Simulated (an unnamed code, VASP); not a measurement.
# Cross-check of Ni (S3(111) boundary in fcc Ni) between VASP and the unnamed code

Aim: how closely do two programs agree when they are given the same cell, functional and k mesh? The cell is taken from a series of runs on this material, whose earlier steps may have relaxed, scaled, displaced or heated it; both programs get it as it stands.

Program: the unnamed code. Level of theory: plane waves, with VASP 6.6.1 beside it; single point at PBE. Results are calculated unless marked as measured.

## 1. The starting structure

The cell holds 10 atoms: 10 Ni. Cell: a = 2.492 Å, b = 2.492 Å, c = 29.311 Å, α = 90.0°, β = 90.0°, γ = 120.0°. It derives from Ni. As first built, before any earlier steps moved the atoms (in the runner's words): plane [1, 1, 1]; removed 1; opened 0. Vacuum lies along c.

## 2. The unnamed code: relaxation, PBE

The unnamed code runs on its PAW soft_1 files.

This run makes the geometry at which the two programs are then compared.

The input, input.yaml:

```yaml
crystal:
  lattice:
    - [2.4918442969, 0.0, 0.0]
    - [-1.2459221485, 2.1580004634, 0.0]
    - [0.0, 0.0, 29.3112411374]
  atoms:
    - { symbol: Ni, position: [0.6666666666, 0.3333333333, 0.1705830189], spin: 1.0 }
    - { symbol: Ni, position: [1.0, 0.0, 0.2399960587], spin: 1.0 }
    - { symbol: Ni, position: [0.3333333333, 0.6666666667, 0.3094090985], spin: 1.0 }
    - { symbol: Ni, position: [0.6666666667, 0.3333333333, 0.3788221384], spin: 1.0 }
    - { symbol: Ni, position: [0.0, 0.0, 0.4482351782], spin: 1.0 }
    - { symbol: Ni, position: [0.6666666667, 0.3333333333, 0.517648218], spin: 1.0 }
    - { symbol: Ni, position: [0.3333333333, 0.6666666667, 0.5870612579], spin: 1.0 }
    - { symbol: Ni, position: [1.0, 0.0, 0.6564742977], spin: 1.0 }
    - { symbol: Ni, position: [0.6666666666, 0.3333333333, 0.7258873375], spin: 1.0 }
    - { symbol: Ni, position: [0.3333333333, 0.6666666667, 0.7953003774], spin: 1.0 }
magnetization:
  spin_polarized: true
kpoints:
  mp_grid: { grid: [11, 11, 1] }
hamiltonian:
  xc: pbe
  pseudopotentials: { kind: paw, paw: { folder: soft_1 } }
scf:
  occupations: { method: fermi_dirac, width: 0.1 }
relax:
  f_tol: 0.03
  max_steps: 80
  constraints: [{ sites: [0, 1] }]
```

On the command line:

```console
> dft run input.yaml --threads 8 --pin off --max-ram 15360MiB --backend cpu --events-out ev --progress --plain --runs-dir out
```

Numbers of over 12 decimals in the logs are rounded to 6 here.

Log:

```text
Engine: dft, aarch64-unknown-linux-gnu
Pseudopotentials: kind: paw
Pseudopotential: Ni, paw, valence charge 18, recommended cutoff 420 eV (normal), soft_1/Ni.paw
Functional definition: PBE
  parameter kappa = 0.804
  parameter beta = 0.066725
  exchange = pbe_x(kappa = kappa, mu = beta*pi^2/3)
  correlation = pbe_c(beta = beta)
Crystal: 10 atoms, lattice volume = 157.618 Å³
Basis set: ecut = 420 eV, 2971 PW (Γ), exchange–correlation on 36×36×400 points (8 copies of the dense FFT grid, shifted against one another)
Bands: 114, of which v1, the nominal top of the filled ones, is band 90 counted from 1 (89 counted from 0)
Symmetry: 6 space group operations
Space group: P3m1 (ITA 156), of the structure as read, at distance tolerance 5.4e-5 Å
Magnetic group: BNS 156.49 (UNI 1279), of the structure as read, at distance tolerance 5.4e-5 Å
k-points: 16 of 121 (time reversal used)
Non-local potential: Ni, projectors of the file, l = 0: 3, l = 1: 2, l = 2: 3, l = 3: 1
PAW form: soft (Blöchl's): semilocal exchange-correlation on the pseudo side does not see the compensation charge
PAW one-centre angular grid: Ni, 590 points (default); XC on 64 Gauss nodes
Initial density: superposition of atomic densities (neutral atoms: chi_scale 0, normalization atom)
Starting moments: Σ|m| = 10 μB on 10 of 10 sites
Initial wavefunctions: pseudopotential atomic-orbital guess
Functional: x = pbe(κ = 0.804, μ = 0.219515), c = pbe(β = 0.066725)
SCF iter   1: F=—  HF=-58388.973894 eV  |F-HF|=—  |Δ(HF+E_count)|=         —  Δρ=4.24e-2 (↑2.20e-2 ↓4.24e-2)  dr2=8.89e0  dr2_m=2.05e-1  M=9.021 μB ∫|m|=9.598 μB  β_m=0.30  ethr=3.10e-3  ⟨swp⟩=6.5  Hψ=14300  notcnv=0  defer=161
Mixer restart at iter 1: flushing history
preconditioner: auto → LDOS  [metal: Δε(μ)=0.001 eV  Ē_g=8.535 eV  σ=0.100 eV  W_gap=0.00  n_scr=26 (ndim 8)  ℏωp=29.6 eV  f_vac=0.279  D(μ)=16.77/eV (n_scr^D=226)]
spin=Collinear: LDOS preconditioning applied to the charge; magnetization (m = ρ↑ − ρ↓) channel mixes plain (no charge-response kernel on spin).
SCF iter   2: F=—  HF=-58389.229699 eV  |F-HF|=—  |Δ(HF+E_count)|=   2.56e-1  Δρ=1.17e-2 (↑1.17e-2 ↓1.04e-2)  dr2=4.88e-1  dr2_m=5.31e-2  M=8.512 μB ∫|m|=9.246 μB  β_m=0.30  ethr=3.10e-3  ⟨swp⟩=2.8  Hψ=5888  notcnv=0  defer=275
SCF iter   3: F=—  HF=-58392.025472 eV  |F-HF|=—  |Δ(HF+E_count)|=    2.80e0  Δρ=7.88e-3 (↑5.47e-3 ↓7.88e-3)  dr2=1.17e-1  dr2_m=3.35e-2  M=8.225 μB ∫|m|=9.064 μB  β_m=0.46  ethr=2.71e-4  ⟨swp⟩=2.7  Hψ=6392  notcnv=0  defer=273
SCF iter   4: F=—  HF=-58395.102776 eV  |F-HF|=—  |Δ(HF+E_count)|=         —  Δρ=2.43e-2 (↑1.49e-2 ↓2.43e-2)  dr2=1.52e-1  dr2_m=5.44e-1  M=6.783 μB ∫|m|=7.709 μB  β_m=0.46  ethr=6.49e-5  ⟨swp⟩=2.8  Hψ=7516  notcnv=0  defer=275
SCF iter   5: F=—  HF=-58395.545833 eV  |F-HF|=—  |Δ(HF+E_count)|=   4.43e-1  Δρ=1.77e-2 (↑9.22e-3 ↓1.77e-2)  dr2=9.97e-2  dr2_m=2.53e-1  M=6.630 μB ∫|m|=7.549 μB  β_m=0.60  ethr=6.49e-5  ⟨swp⟩=1.8  Hψ=4625  notcnv=0  defer=274
SCF iter   6: F=—  HF=-58396.235171 eV  |F-HF|=—  |Δ(HF+E_count)|=   6.89e-1  Δρ=7.82e-3 (↑7.82e-3 ↓6.39e-3)  dr2=2.94e-1  dr2_m=5.74e-3  M=6.364 μB ∫|m|=7.288 μB  β_m=0.50  ethr=5.54e-5  ⟨swp⟩=2.8  Hψ=7339  notcnv=0  defer=287
SCF iter   7: F=—  HF=-58396.201862 eV  |F-HF|=—  |Δ(HF+E_count)|=   3.33e-2  Δρ=1.76e-3 (↑1.76e-3 ↓1.17e-3)  dr2=1.76e-2  dr2_m=1.33e-3  M=6.269 μB ∫|m|=7.201 μB  β_m=0.47  ethr=5.54e-5  ⟨swp⟩=2.1  Hψ=7337  notcnv=0  defer=296
SCF iter   8: F=—  HF=-58396.199492 eV  |F-HF|=—  |Δ(HF+E_count)|=   2.37e-3  Δρ=6.13e-4 (↑6.13e-4 ↓4.80e-4)  dr2=2.25e-3  dr2_m=2.16e-4  M=6.277 μB ∫|m|=7.209 μB  β_m=0.58  ethr=9.77e-6  ⟨swp⟩=2.0  Hψ=4959  notcnv=0  defer=296
SCF iter   9: F=—  HF=-58396.199294 eV  |F-HF|=—  |Δ(HF+E_count)|=   1.98e-4  Δρ=4.03e-4 (↑4.03e-4 ↓3.19e-4)  dr2=3.57e-4  dr2_m=8.16e-5  M=6.281 μB ∫|m|=7.209 μB  β_m=0.53  ethr=1.25e-6  ⟨swp⟩=2.1  Hψ=5120  notcnv=0  defer=296
[...]
SCF 1 converged in 13 iterations: F = -58396.199272 eV  dr2 = 1.39e-5
[...]
Starting moments: Σ|m| = 10 μB on 10 of 10 sites; this step starts from the density that it was given
Initial wavefunctions: those handed on with the density
[...]
preconditioner: auto → LDOS  [metal: Δε(μ)=0.004 eV  Ē_g=8.680 eV  σ=0.100 eV  W_gap=0.01  n_scr=16 (ndim 8)  ℏωp=29.6 eV  f_vac=0.287  D(μ)=17.29/eV (n_scr^D=226)]
spin=Collinear: LDOS preconditioning applied to the charge; magnetization (m = ρ↑ − ρ↓) channel mixes plain (no charge-response kernel on spin).
[...]
SCF 2 converged in 10 iterations: F = -58396.201042 eV  dr2 = 4.64e-7
  greatest PAW one-centre occupation: 1.001 electrons in one spin orbital (limit 2), on the Ni atom at site 0 (counted from 0), in its partial waves of l = 1
relax step   2: F+E_penalty+E_count = -58396.20104193 eV  Δ(F+E_penalty+E_count) = -1.770e-3 eV  max|allowed force component| = 9.502e-2 eV/Å  Δτ_max = 0.0177 Å  (10 SCF iters, dr2 threshold 1.60e-6 eV, accepted)
[...]
preconditioner: auto → LDOS  [metal: Δε(μ)=0.004 eV  Ē_g=8.685 eV  σ=0.100 eV  W_gap=0.01  n_scr=16 (ndim 8)  ℏωp=29.6 eV  f_vac=0.288  D(μ)=17.26/eV (n_scr^D=226)]
spin=Collinear: LDOS preconditioning applied to the charge; magnetization (m = ρ↑ − ρ↓) channel mixes plain (no charge-response kernel on spin).
[...]
SCF iter   3: F=—  HF=-58396.201890 eV  |F-HF|=—  |Δ(HF+E_count)|=   4.01e-4  Δρ=3.24e-4 (↑2.80e-4 ↓3.24e-4)  dr2=8.65e-5  dr2_m=7.52e-5  M=6.284 μB ∫|m|=7.204 μB  β_m=0.41  ethr=1.29e-6  ⟨swp⟩=2.1  Hψ=5160  notcnv=0  defer=298
SCF iter   4: F=—  HF=-58396.201933 eV  |F-HF|=—  |Δ(HF+E_count)|=   4.29e-5  Δρ=1.95e-4 (↑1.45e-4 ↓1.95e-4)  dr2=5.52e-5  dr2_m=2.70e-5  M=6.284 μB ∫|m|=7.203 μB  β_m=0.54  ethr=4.80e-8  ⟨swp⟩=2.8  Hψ=6168  notcnv=0  defer=298
SCF iter   5: F=—  HF=-58396.201969 eV  |F-HF|=—  |Δ(HF+E_count)|=   3.57e-5  Δρ=7.98e-5 (↑7.98e-5 ↓3.98e-5)  dr2=3.42e-5  dr2_m=2.87e-6  M=6.283 μB ∫|m|=7.202 μB  β_m=0.51  ethr=3.07e-8  ⟨swp⟩=2.0  Hψ=6312  notcnv=0  defer=298
SCF iter   6: F=—  HF=-58396.201968 eV  |F-HF|=—  |Δ(HF+E_count)|=   5.88e-7  Δρ=2.92e-5 (↑2.92e-5 ↓2.83e-5)  dr2=3.13e-6  dr2_m=5.85e-7  M=6.283 μB ∫|m|=7.202 μB  β_m=0.50  ethr=1.90e-8  ⟨swp⟩=2.0  Hψ=4772  notcnv=0  defer=298
SCF iter   7: F=—  HF=-58396.201968 eV  |F-HF|=—  |Δ(HF+E_count)|=   2.98e-7  Δρ=1.94e-5 (↑1.94e-5 ↓1.93e-5)  dr2=2.65e-6  dr2_m=3.40e-7  M=6.282 μB ∫|m|=7.202 μB  β_m=0.54  ethr=1.74e-9  ⟨swp⟩=3.1  Hψ=7452  notcnv=0  defer=298
SCF iter   8: F=—  HF=-58396.201969 eV  |F-HF|=—  |Δ(HF+E_count)|=   3.33e-7  Δρ=9.75e-6 (↑7.55e-6 ↓9.75e-6)  dr2=2.49e-7  dr2_m=7.27e-8  M=6.282 μB ∫|m|=7.202 μB  β_m=0.56  ethr=1.47e-9  ⟨swp⟩=2.2  Hψ=4839  notcnv=0  defer=298
SCF iter   9: F=—  HF=-58396.201969 eV  |F-HF|=—  |Δ(HF+E_count)|=   1.16e-7  Δρ=4.71e-6 (↑4.71e-6 ↓4.09e-6)  dr2=1.42e-7  dr2_m=1.60e-8  M=6.282 μB ∫|m|=7.201 μB  β_m=0.51  ethr=1.38e-10  ⟨swp⟩=2.1  Hψ=6063  notcnv=0  defer=298
SCF iter  10: F=—  HF=-58396.201969 eV  |F-HF|=—  |Δ(HF+E_count)|=   1.83e-8  Δρ=3.29e-6 (↑3.29e-6 ↓2.24e-6)  dr2=1.47e-7  dr2_m=5.44e-9  M=6.282 μB ∫|m|=7.201 μB  β_m=0.47  ethr=7.91e-11  ⟨swp⟩=2.1  Hψ=5090  notcnv=0  defer=298
SCF iter  11: F=—  HF=-58396.201969 eV  |F-HF|=—  |Δ(HF+E_count)|=   1.59e-9  Δρ=1.30e-6 (↑1.30e-6 ↓1.19e-6)  dr2=2.20e-8  dr2_m=6.71e-10  M=6.282 μB ∫|m|=7.201 μB  β_m=0.40  ethr=7.91e-11  ⟨swp⟩=1.5  Hψ=3875  notcnv=0  defer=298
SCF iter  12: F=-58396.201969 eV  HF=-58396.201969 eV  |F-HF|=5.60e-8  |Δ(HF+E_count)|=  5.82e-10  Δρ=4.25e-6 (↑6.06e-7 ↓4.25e-6)  dr2=6.56e-8  dr2_m=5.19e-9  M=6.282 μB ∫|m|=7.201 μB  ethr=1.22e-11  ⟨swp⟩=2.4  Hψ=11157  notcnv=0
SCF 3 converged in 12 iterations: F = -58396.201969 eV  dr2 = 6.56e-8
relax step   3: F+E_penalty+E_count = -58396.20196863 eV  Δ(F+E_penalty+E_count) = -9.267e-4 eV  max|allowed force component| = 2.743e-3 eV/Å  Δτ_max = 0.0263 Å  (12 SCF iters, accepted)
SCF converged after 12 iterations
Magnetization: 6.2820 μB (93.1410 up, 86.8590 down)
Absolute magnetization: 7.2120 μB (∫|ρ↑−ρ↓|, with the PAW one-centre terms)
Spin contamination: 0.0817 ħ² per cell (⟨S²⟩ above its minimum at these occupations)
Per-site moments (μB) at R_I (Å): [(0.709376, 1.027886), (0.690787, 1.026172), (0.649629, 1.026172), (0.636572, 1.026472), (0.653464, 1.027886), (0.639683, 1.026667), (0.640399, 1.026667), (0.650777, 1.026686), (0.690320, 1.017771), (0.711542, 1.017771)]
Free energy (F): -58396.201969 eV
Harris-Foulkes:  -58396.201969 eV  (|F-HF|=5.60e-8)
Internal energy: -58395.642753 eV  (E = F + TS)
E sigma→0 (E₀):  -58395.922361 eV
Entropy (-TS):   -0.559215 eV (-55.922 meV/atom)
Fermi energy:    10.869716 eV
--- Per-component energies (eV) ---
  E_band       = -4145.236514
  E_kinetic    = 3388.351949
  E_local      = -282763.344827  (includes V_loc(G=0)·N_el)
  E_nonlocal   = -1172.152610
  E_hartree    = 141920.519502
  E_xc         = -1125.350769
  E_vxc        = -1451.675669  (∫ρ·V_xc dr)
  E_paw        = -16566.082180  (= ΣΔE_a)
  E_vpaw       = -5987.465411  (= ΣTr[D̂ρ^β])
  E_aug_tail   = 0.009747  (compensation charges beyond the density's cutoff)
  E_ewald      = 97922.406434
  E_smearing   = -0.559215  (= −TS)
  E_closure    = -0.000000  (closes the sum)
  Σ components = -58396.201969   (vs F -58396.201969, Δ=0.00e0)
--- Forces (eV/Å), atoms counted from 1 ---
  atom   1  Ni     0.00000000     0.00000000     0.15604085
  atom   2  Ni    -0.00000000    -0.00000000    -0.15550327
  atom   3  Ni    -0.00000000     0.00000000    -0.00012343
  atom   4  Ni    -0.00000000     0.00000000    -0.00004071
  atom   5  Ni    -0.00000000     0.00000000    -0.00032085
  atom   6  Ni    -0.00000000    -0.00000000    -0.00039867
  atom   7  Ni     0.00000000     0.00000000     0.00078150
  atom   8  Ni    -0.00000000     0.00000000    -0.00070015
  atom   9  Ni     0.00000000    -0.00000000    -0.00245873
  atom  10  Ni     0.00000000     0.00000000     0.00274278
  max |Σ_I F_I| component: 1.93e-5 eV/Å
--- Relaxed structure (3 steps of the walk, 3 accepted, 0 SCFs on fresh bases) ---
  F+E_penalty+E_count = -58396.20196863 eV   max|allowed force component| = 2.743e-3 eV/Å
  atoms:
    - { symbol: Ni, position: [0.666667, 0.333333, 0.170583] }
    - { symbol: Ni, position: [1.0, -1.887379141843379e-17, 0.239996] }
    - { symbol: Ni, position: [0.333333, 0.666667, 0.309235] }
    - { symbol: Ni, position: [0.666667, 0.333333, 0.378505] }
    - { symbol: Ni, position: [-1.505362890785461e-17, -1.8957343166421954e-17, 0.448043] }
    - { symbol: Ni, position: [0.666667, 0.333333, 0.517513] }
    - { symbol: Ni, position: [0.333333, 0.666667, 0.586803] }
    - { symbol: Ni, position: [1.0, -1.9027201489982676e-17, 0.656122] }
    - { symbol: Ni, position: [0.666667, 0.333333, 0.725413] }
    - { symbol: Ni, position: [0.333333, 0.666667, 0.793799] }
```

Wall time 2.3 min (8 threads of Arm Neoverse N1, overloaded host); peak memory 1.2 GiB.

Reading the cycles: dr2 is the Hartree energy of the density residual (eV), the measure of convergence; HF is the Harris–Foulkes estimate of the energy, which meets the free energy F at convergence.

(Part 1 of 2 ends here.)

[Lines on the potential files, build, host, timing and source positions are cut from VASP's logs without a mark.]

[Logs are printed without paths, hosts, clocks, repeated set-up lines and the standing remarks that a program may print on its own settings, such as how far it seeks lower states.]

[Hosts, paths, dates, database ids (printed as entryN), source tags and the programs' standing remarks are cut or masked in the printed files.]
